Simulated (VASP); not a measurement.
# TiAs (P1) in VASP: single point with PBE

Aim: the single point of TiAs with PBE.

Program: VASP 6.6.1. These are calculated values, not measurements. Logs are shortened: lines on timing, memory, paths and dates and some standing lists are left out, and cuts for length are marked.

### Step 1. The cell of the first run

The typed cell holds 2 atoms: a = 3.777 Å, b = 3.766 Å, c = 3.840 Å, α = 59.78°, β = 60.28°, γ = 59.13°.

### Step 2. Single point, PBE

INCAR

```
SYSTEM = TiAs
PREC = Accurate
ENCUT = 500
EDIFF = 1E-6
ISMEAR = -1
SIGMA = 0.1
LREAL = .False.
LASPH = .True.
NELM = 120
ALGO = Normal
ISIF = 2
LWAVE = .False.
LCHARG = .True.
GGA = PE
LELF = .True.
LVHAR = .True.
NBANDS = 16
GGA_COMPAT = .False.
```

KPOINTS

```
Automatic mesh
0
Gamma
  6 6 6
  0 0 0.5
```

POSCAR

```
TiAs
1.0
    0.0210200000      2.6600010000      2.6807380000
    2.6608520000      0.0370710000      2.6646870000
    2.7234950000      2.7065930000     -0.0255720000
Ti As
1 1
Direct
    0.0298620000      0.9782790000      0.9588540000
    0.4185180000      0.5392970000      0.5036120000
```

Potentials or basis: VASP PAW PBE potentials, release 64 (Ti_sv, As).

The run is started by

```bash
cat potpaw_PBE.64/Ti_sv/POTCAR potpaw_PBE.64/As/POTCAR > POTCAR
mpirun -np 1 vasp_std > vasp.out
```

OUTCAR:

```text
SYSTEM = TiAs
   PREC = Accurate
   ENCUT = 500
   EDIFF = 1E-6
   ISMEAR = -1
   LREAL = .False.
   LASPH = .True.
   NELM = 120
   ISIF = 2
   GGA = PE

 ion  position               nearest neighbor table
   1  0.030  0.978  0.959-   2 2.41   2 2.52   2 2.57   2 2.84   2 2.85
   2  0.419  0.539  0.504-   1 2.41   1 2.52   1 2.57   1 2.84   1 2.85

  LATTYP: Found a triclinic cell.
 ALAT       =     3.7659081817
 B/A-ratio  =     1.0028284139
 C/A-ratio  =     1.0065257411
 COS(alpha) =     0.0076585178
 COS(beta)  =     0.4835894762
 COS(gamma) =     0.5131329481

  Lattice vectors:

 A1 = (   2.6608520000,   0.0370710000,   2.6646870000)
 A2 = (   0.0210200000,   2.6600010000,   2.6807380000)
 A3 = (  -0.0626430000,  -2.6695220000,   2.6902590000)

Analysis of symmetry for initial positions (statically):
=====================================================================
 Subroutine PRICEL returns:
 Original cell was already a primitive cell.

 Routine SETGRP: Setting up the symmetry group for a
 triclinic supercell.

 Subroutine GETGRP returns: Found  1 space group operations
 (whereof  1 operations were pure point group operations)
 out of a pool of  2 trial point group operations.

The static configuration has the point symmetry C_1 .

Analysis of symmetry for dynamics (positions and initial velocities):
=====================================================================
 Subroutine PRICEL returns:
 Original cell was already a primitive cell.

 Routine SETGRP: Setting up the symmetry group for a
 triclinic supercell.

 Subroutine GETGRP returns: Found  1 space group operations
 (whereof  1 operations were pure point group operations)
 out of a pool of  2 trial point group operations.

The dynamic configuration has the point symmetry C_1 .

 Subroutine INISYM returns: Found  1 space group operations
 (whereof  1 operations are pure point group operations),
 and found     1 'primitive' translations

----------------------------------------------------------------------------------------

                                     Primitive cell

  volume of cell :      38.3693

  direct lattice vectors                    reciprocal lattice vectors
     0.021020000  2.660001000  2.680738000    -0.187993303  0.190915792  0.185066732
     2.660852000  0.037071000  2.664687000     0.190873655 -0.190295740  0.187327032
     2.723495000  2.706593000 -0.025572000     0.182142825  0.184445262 -0.184446680

  length of vectors
     3.776559729  3.765908182  3.839755801     0.325637861  0.328232597  0.318145629

  position of ions in fractional coordinates (direct lattice)
     0.029862000  0.978279000  0.958854000
     0.418518000  0.539297000  0.503612000

  ion indices of the primitive-cell ions
   primitive index   ion index
                 1           1
                 2           2

----------------------------------------------------------------------------------------

 KPOINTS: Automatic mesh

Automatic generation of k-mesh.
 Grid dimensions read from file:
 generate k-points for:    6    6    6

 Generating k-lattice:

  Cartesian coordinates                     Fractional coordinates (reciprocal lattice)
    -0.031332217  0.031819299  0.030844455     0.166666667  0.000000000  0.000000000
     0.031812276 -0.031715957  0.031221172    -0.000000000  0.166666667  0.000000000
     0.030357138  0.030740877 -0.030741113     0.000000000  0.000000000  0.166666667

  Length of vectors
     0.054272977  0.054705433  0.053024272

  Shift w.r.t. Gamma in fractional coordinates (k-lattice)
     0.000000000  0.000000000  0.500000000

 Subroutine IBZKPT returns following result:
 ===========================================

 Found    108 irreducible k-points:

 Following reciprocal coordinates:
            Coordinates               Weight
 -0.000000  0.000000  0.083333      2.000000
  0.166667  0.000000  0.083333      2.000000
  0.333333  0.000000  0.083333      2.000000
  0.500000 -0.000000  0.083333      2.000000
 -0.333333  0.000000  0.083333      2.000000
 -0.166667  0.000000  0.083333      2.000000
[... 16 lines left out ...]
 -0.333333  0.500000  0.083333      2.000000
 -0.166667  0.500000  0.083333      2.000000
 [... further k-points ...]
   k-points           NKPTS =    108   k-points in BZ     NKDIM =    108   number of bands    NBANDS=     16
   number of dos      NEDOS =    301   number of ions     NIONS =      2
   total plane-waves  NPLWV =  21952
   dimension x,y,z NGX =    28 NGY =   28 NGZ =   28
   dimension x,y,z NGXF=    56 NGYF=   56 NGZF=   56
   ions per type =               1   1
   NGX,Y,Z   is equivalent  to a cutoff of  12.33, 12.36, 12.12 a.u.
   NGXF,Y,Z  is equivalent  to a cutoff of  24.65, 24.72, 24.25 a.u.
 SYSTEM =  TiAs
   PREC   = accura    normal or accurate (medium, high low for compatibility)
   ISTART =      0    job   : 0-new  1-cont  2-samecut
   ICHARG =      2    charge: 1-file 2-atom 10-const
   ISPIN  =      1    spin polarized calculation?
   LNONCOLLINEAR =      F non collinear calculations
   LSORBIT =      F    spin-orbit coupling
   LASPH  =      T    aspherical Exc in radial PAW
   ENCUT  =  500.0 eV  36.75 Ry    6.06 a.u.   6.89  6.87  7.00*2*pi/ulx,y,z
   NELM   =    120;   NELMIN=  2; NELMDL= -5     # of ELM steps
   EDIFF  = 0.1E-05   stopping-criterion for ELM
   LREAL  =      F    real-space projection
   EDIFFG = 0.1E-04   stopping-criterion for IOM
   NSW    =      0    number of steps for IOM
   IBRION =     -1    ionic relax: 0-MD 1-quasi-New 2-CG
   NFREE  =      0    steps in history (QN), initial steepest desc. (CG)
   ISIF   =      2    stress and relaxation
   ISYM   =      2    0-nonsym 1-usesym 2-fastsym
   POTIM  = 0.5000    time-step for ionic-motion
   TEBEG  =    0.0;   TEEND  =   0.0 temperature during run
   PSTRESS=    0.0 pullay stress
   NELECT =      17.0000    total number of electrons
   NUPDOWN=      -1.0000    fix difference up-down
   EMIN   =  10.00;   EMAX   =-10.00  energy-range for DOS
   EFERMI =   0.00;   METHOD = LEGACY
   ISMEAR =    -1;   SIGMA  =   0.10  broadening in eV -4-tet -1-fermi 0-gaus
   EFERMI_NEDOS =   21; number of points for ismear=-14 and -15
   IALGO  =     38    algorithm
   IMIX   =      4    mixing-type and parameters
     AMIX     =   0.40;   BMIX     =  1.00
     AMIX_MAG =   1.60;   BMIX_MAG =  1.00
  volume/ion in A,a.u.               =      19.18       129.46
  Fermi-wavevector in a.u.,A,eV,Ry     =   1.248044  2.358461 21.192618  1.557613
  Thomas-Fermi vector in A             =   2.382148
   LORBIT       =      0    0 simple, 1 ext, 2 COOP (PROOUT), +10 PAW based schemes
   GGA     = PE    functional components
   LHFCALC =     F    Hartree Fock is set to
   AEXX    =    0.0000 exact exchange contribution
   IVDW    =     0    specifies the selected vdW correction
   LEPSILON=     F    determine dielectric tensor
   LRPA    =     F    only Hartree local field effects (RPA)
 non-spin polarized calculation
  energy-cutoff  :      500.00
  volume of cell :       38.37
 maximum number of plane-waves:       986
   NGX = 13   NGY = 13   NGZ = 13

 number of electron      17.0000002 magnetization

 Free energy of the ion-electron system (eV)
  ---------------------------------------------------
  ext. energy  EPLUGINS =         0.00000000
  ---------------------------------------------------
  free energy    TOTEN  =       -13.76102899 eV

  energy without entropy =      -13.69610116  energy(sigma->0) =      -13.72856507

 E-fermi :   7.0344     XC(G=0): -10.7066

 val. band max:        7.0173591658   @ k =   0.1667   0.0000   0.0833
 cond. band min:       7.0461595112   @ k =   0.5000  -0.0000   0.2500
 fundamental gap:      0.0288003454
 Fermi energy:         7.0344494668

 k-point     1 :      -0.0000    0.0000    0.0833
  band No.  band energies     occupation
      1     -50.6247      2.00000
      2     -26.8977      2.00000
      3     -26.8698      2.00000
      4     -26.8585      2.00000
      5      -5.4505      2.00000
      6       5.2109      2.00000
[... 8 lines left out ...]
     15      15.3414      0.00000
     16      16.8564      0.00000

 k-point     2 :       0.1667    0.0000    0.0833
  band No.  band energies     occupation
      1     -50.6239      2.00000
      2     -26.9045      2.00000
      3     -26.8705      2.00000
      4     -26.8626      2.00000
      5      -5.2206      2.00000
      6       4.6269      2.00000
[... 8 lines left out ...]
     15      14.8927      0.00000
     16      16.5981      0.00000

 k-point     3 :       0.3333    0.0000    0.0833
  band No.  band energies     occupation
      1     -50.6218      2.00000
      2     -26.9281      2.00000
      3     -26.8747      2.00000
      4     -26.8662      2.00000
      5      -4.4450      2.00000
      6       2.7370      2.00000
[... 8 lines left out ...]
     15      14.4927      0.00000
     16      15.7742      0.00000

 k-point     4 :       0.5000   -0.0000    0.0833
  band No.  band energies     occupation
      1     -50.6205      2.00000
      2     -26.9439      2.00000
      3     -26.8766      2.00000
      4     -26.8681      2.00000
      5      -3.7548      2.00000
      6       1.4135      2.00000
[... 8 lines left out ...]
     15      13.6394      0.00000
     16      14.5943      0.00000

 k-point     5 :      -0.3333    0.0000    0.0833
  band No.  band energies     occupation
      1     -50.6213      2.00000
      2     -26.9354      2.00000
      3     -26.8750      2.00000
      4     -26.8667      2.00000
      5      -4.1697      2.00000
      6       2.1784      2.00000
[... 8 lines left out ...]
     15      14.4518      0.00000
     16      14.8616      0.00000

 k-point     6 :      -0.1667    0.0000    0.0833
  band No.  band energies     occupation
      1     -50.6234      2.00000
      2     -26.9121      2.00000
      3     -26.8720      2.00000
      4     -26.8617      2.00000
      5      -5.0244      2.00000
      6       4.1244      2.00000
[... 8 lines left out ...]
     15      14.8829      0.00000
     16      16.2040      0.00000

 k-point     7 :      -0.0000    0.1667    0.0833
  band No.  band energies     occupation
      1     -50.6238      2.00000
      2     -26.9052      2.00000
      3     -26.8735      2.00000
      4     -26.8598      2.00000
      5      -5.2193      2.00000
      6       4.5861      2.00000
[... 8 lines left out ...]
     15      15.0938      0.00000
     16      16.6353      0.00000

 k-point     8 :       0.1667    0.1667    0.0833
  band No.  band energies     occupation
      1     -50.6239      2.00000
      2     -26.8992      2.00000
      3     -26.8761      2.00000
      4     -26.8624      2.00000
      5      -5.2295      2.00000
      6       4.5377      2.00000
[... 8 lines left out ...]
     15      15.2227      0.00000
     16      16.4180      0.00000

 k-point     9 :       0.3333    0.1667    0.0833
  band No.  band energies     occupation
      1     -50.6222      2.00000
      2     -26.9153      2.00000
      3     -26.8818      2.00000
      4     -26.8657      2.00000
      5      -4.6489      2.00000
      6       3.2724      2.00000
[... 8 lines left out ...]
     15      14.6085      0.00000
     16      15.1582      0.00000
[... 172 lines left out ...]
 k-point    19 :       0.0000    0.5000    0.0833
  band No.  band energies     occupation
      1     -50.6200      2.00000
      2     -26.9404      2.00000
      3     -26.8899      2.00000
      4     -26.8648      2.00000
      5      -3.7168      2.00000
      6       1.4306      2.00000
[... 8 lines left out ...]
     15      13.6920      0.00000
     16      14.9372      0.00000

 k-point    20 :       0.1667    0.5000    0.0833
  band No.  band energies     occupation
      1     -50.6201      2.00000
      2     -26.9330      2.00000
      3     -26.8917      2.00000
      4     -26.8696      2.00000
      5      -3.8330      2.00000
      6       1.8742      2.00000
[... 8 lines left out ...]
     15      13.9463      0.00000
     16      15.5467      0.00000

 k-point    21 :       0.3333    0.5000    0.0833
  band No.  band energies     occupation
      1     -50.6197      2.00000
      2     -26.9185      2.00000
      3     -26.9056      2.00000
      4     -26.8764      2.00000
      5      -3.8574      2.00000
      6       2.5085      2.00000
[... 8 lines left out ...]
     15      14.7408      0.00000
     16      16.3573      0.00000

 k-point    22 :       0.5000    0.5000    0.0833
  band No.  band energies     occupation
      1     -50.6192      2.00000
      2     -26.9174      2.00000
      3     -26.9117      2.00000
      4     -26.8787      2.00000
      5      -3.7710      2.00000
      6       2.4271      2.00000
[... 8 lines left out ...]
     15      14.4679      0.00000
     16      19.0080      0.00000

 k-point    23 :      -0.3333    0.5000    0.0833
  band No.  band energies     occupation
      1     -50.6192      2.00000
      2     -26.9205      2.00000
      3     -26.9122      2.00000
      4     -26.8760      2.00000
      5      -3.6822      2.00000
      6       2.5738      2.00000
[... 8 lines left out ...]
     15      14.7599      0.00000
     16      17.6384      0.00000

 k-point    24 :      -0.1667    0.5000    0.0833
  band No.  band energies     occupation
      1     -50.6196      2.00000
      2     -26.9331      2.00000
      3     -26.9007      2.00000
      4     -26.8687      2.00000
      5      -3.6545      2.00000
      6       1.9661      2.00000
[... 8 lines left out ...]
     15      14.5737      0.00000
     16      16.4235      0.00000

 [... further k-points ...]

------------------------ aborting loop because EDIFF is reached ----------------------------------------

  FORCE on cell =-STRESS in cart. coord.  units (eV):
  Direction    XX          YY          ZZ          XY          YZ          ZX
  --------------------------------------------------------------------------------------
  -------------------------------------------------------------------------------------
  Total        0.3927500     -1.0330207     -1.5764903      0.1786912     -0.0940620      0.2992082
  in kB       16.3999634    -43.1355884    -65.8291163      7.4615628     -3.9277229     12.4939609
  external PRESSURE =     -30.8549138 kB  Pullay stress =       0.0000000 kB

 VOLUME and BASIS-vectors are now :
 -----------------------------------------------------------------------------
  energy-cutoff  :      500.00
  volume of cell :       38.37
      direct lattice vectors                 reciprocal lattice vectors
     0.021020000  2.660001000  2.680738000    -0.187993303  0.190915792  0.185066732
     2.660852000  0.037071000  2.664687000     0.190873655 -0.190295740  0.187327032
     2.723495000  2.706593000 -0.025572000     0.182142825  0.184445262 -0.184446680

 POSITION                                       TOTAL-FORCE (eV/Angst)
 -----------------------------------------------------------------------------------
      5.21512      2.71093      2.66234         1.615714     -0.831699     -0.577012
      2.81537      2.49632      2.54612        -1.615714      0.831699      0.577012
 -----------------------------------------------------------------------------------
    total drift:                                0.000330     -0.000084     -0.000123

  FREE ENERGIE OF THE ION-ELECTRON SYSTEM (eV)
  ---------------------------------------------------
  free  energy   TOTEN  =       -13.7610289932 eV

  energy  without entropy=      -13.6961011556  energy(sigma->0) =      -13.72856507
```

It took 73 s on 1 thread of Intel Xeon 8481C, shared host; peak memory 0.2 GiB.

Results:

```
Free energy            : -13.7610 eV
Pressure               : -3.1 GPa
Largest force          : 1.907 eV/Å
Band gap on the k mesh : zero (an odd number of electrons rules out a gap without spin polarisation)
```

Forces in eV/Å, atoms in the order of the input:
```
Ti   1.616 -0.832 -0.577
As  -1.616  0.832  0.577
```

Stress tensor (GPa, compression positive):
```
 1.64  0.75  1.25
 0.75 -4.31 -0.39
 1.25 -0.39 -6.58
```

Caveat: the stress differs along the axes, from -7 to 2 GPa; an odd number of electrons without spin polarisation forces a metal; a magnetic or distorted state may lie lower.

The gap in the log of VASP goes by the Fermi energy; the results here count the filled bands.